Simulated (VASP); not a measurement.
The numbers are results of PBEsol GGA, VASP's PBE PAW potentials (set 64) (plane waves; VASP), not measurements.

The input files of a VASP run:

File KPOINTS:
```
Automatic mesh
0
Gamma
9 9 5
0 0 0
```

INCAR:
```
# general
SYSTEM   =  TiSe2
PREC     =  Accurate
ENCUT    =  400
LREAL    =  .FALSE.
LASPH    =  .TRUE.

# electronic loop
EDIFF    =  1E-6
NELM     =  100
ALGO     =  Normal
LMAXMIX  =  4

# smearing
ISMEAR   =  1
SIGMA    =  0.1

# functional
GGA      =  PS

# ions
ISIF     =  2

# output
LWAVE    =  .FALSE.
LCHARG   =  .FALSE.
```

**POSCAR**
```
TiSe2
1.0
  1.8054000000  -3.1270450000   0.0000000000
  1.8054000000   3.1270450000   0.0000000000
  0.0000000000   0.0000000000   6.1302000000
Ti Se
1 2
Cart
  0.0000000000   0.0000000000   0.0000000000
  1.8054000000   1.0423504180   1.5632010000
  1.8054000000  -1.0423504180   4.5669990000
```

POTCAR, in this order: Ti_sv Se (PBE.64 set). Program: vasp_std.

The resulting files:

### OSZICAR
```
       N       E                     dE             d eps       ncg     rms          rms(c)
DAV:   1     0.171655336261E+03    0.17166E+03   -0.99964E+03  1600   0.120E+03
DAV:   2    -0.723471339988E+01   -0.17889E+03   -0.17732E+03  1880   0.326E+02
DAV:   3    -0.223993335822E+02   -0.15165E+02   -0.14572E+02  2400   0.915E+01
DAV:   4    -0.228312776791E+02   -0.43194E+00   -0.43177E+00  2160   0.154E+01
DAV:   5    -0.228485024236E+02   -0.17225E-01   -0.17224E-01  2400   0.243E+00    0.123E+01
DAV:   6    -0.213552888782E+02    0.14932E+01   -0.54433E+01  2224   0.500E+01    0.130E+01
DAV:   7    -0.197927626055E+02    0.15625E+01   -0.40453E+01  2320   0.389E+01    0.525E+00
DAV:   8    -0.193786852741E+02    0.41408E+00   -0.50461E+00  1968   0.159E+01    0.207E+00
DAV:   9    -0.193327046972E+02    0.45981E-01   -0.32037E-01  1952   0.417E+00    0.699E-01
DAV:  10    -0.193308919623E+02    0.18127E-02   -0.69215E-02  2184   0.181E+00    0.288E-01
DAV:  11    -0.193314649675E+02   -0.57301E-03   -0.33769E-02  2272   0.110E+00    0.267E-01
DAV:  12    -0.193301149956E+02    0.13500E-02   -0.66775E-03  2200   0.500E-01    0.633E-02
DAV:  13    -0.193300800012E+02    0.34994E-04   -0.18964E-04  2184   0.837E-02    0.256E-02
DAV:  14    -0.193300681947E+02    0.11806E-04   -0.62891E-05  2432   0.386E-02    0.659E-03
DAV:  15    -0.193300677260E+02    0.46868E-06   -0.62962E-06  1712   0.153E-02
   1 F= -.19330068E+02 E0= -.19329829E+02  d E =-.715475E-03
```

OUTCAR:
```
------------------------ aborting loop because EDIFF is reached ----------------------------------------
  FORCE on cell =-STRESS in cart. coord.  units (eV):
  Direction    XX          YY          ZZ          XY          YZ          ZX
  --------------------------------------------------------------------------------------
  Total       -3.0506822     -3.0506832     -2.4806637      0.0000000      0.0000000     -0.0000000
  in kB      -70.6147373    -70.6147586    -57.4204068      0.0000000      0.0000000     -0.0000000
  external PRESSURE =     -66.2166342 kB  Pullay stress =       0.0000000 kB
  volume of cell :       69.22
      direct lattice vectors                 reciprocal lattice vectors
     1.805400000 -3.127045000  0.000000000     0.276946937 -0.159895364  0.000000000
     1.805400000  3.127045000  0.000000000     0.276946937  0.159895364  0.000000000
     0.000000000  0.000000000  6.130200000     0.000000000  0.000000000  0.163126815
  FREE ENERGIE OF THE ION-ELECTRON SYSTEM (eV)
  ---------------------------------------------------
  free  energy   TOTEN  =       -19.3300677260 eV

  energy  without entropy=      -19.3293522507  energy(sigma->0) =      -19.32982923
```
(Selected blocks of OUTCAR.)

The compound is TiSe2 in the 1T layered structure. The cell was not relaxed at this level. The run is one of a series of settings (GGA = PS against the base run), some of them coarse on purpose.
